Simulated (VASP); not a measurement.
Computed with PBE GGA, VASP's PBE PAW potentials (set 64) (plane waves; VASP 6.6.1).

Input for VASP

### POSCAR
```
Pt
1.0
  0.0000000000   1.9829815258   1.9928964334
  1.9928964334   0.0000000000   1.9928964334
  1.9928964334   1.9829815258   0.0000000000
Pt
1
Cartesian
  0.0000000000   0.0000000000   0.0000000000
```

### INCAR
```
ALGO=Normal
EDIFF=1E-7
ENCUT=480
GGA=PE
ISIF=2
ISMEAR=1
LASPH=.TRUE.
LCHARG=.FALSE.
LMAXMIX=6
LREAL=.FALSE.
LWAVE=.FALSE.
NELM=100
PREC=Accurate
SIGMA=0.1
SYSTEM=Pt
```

File KPOINTS:
```
Automatic mesh
0
Gamma
14 14 14
0 0 0
```

POTCAR, in this order: Pt (PBE.64 set). Program: vasp_std.

**Question.** What will the output report for the number of irreducible k-points (NKPTS), number of bands (NBANDS), largest plane-wave count, number of space-group operations, FFT grid (NGX, NGY, NGZ)?

**Answer.** 
The number of irreducible k-points (NKPTS) is 244, the number of bands (NBANDS) is 9 and the largest plane-wave count comes out as 388. The number of space-group operations comes out as 16. The FFT grid (NGX, NGY, NGZ) comes out as 20 × 20 × 20.

The compound is Pt in the fcc structure. This cell was strained or had an atom moved on purpose.
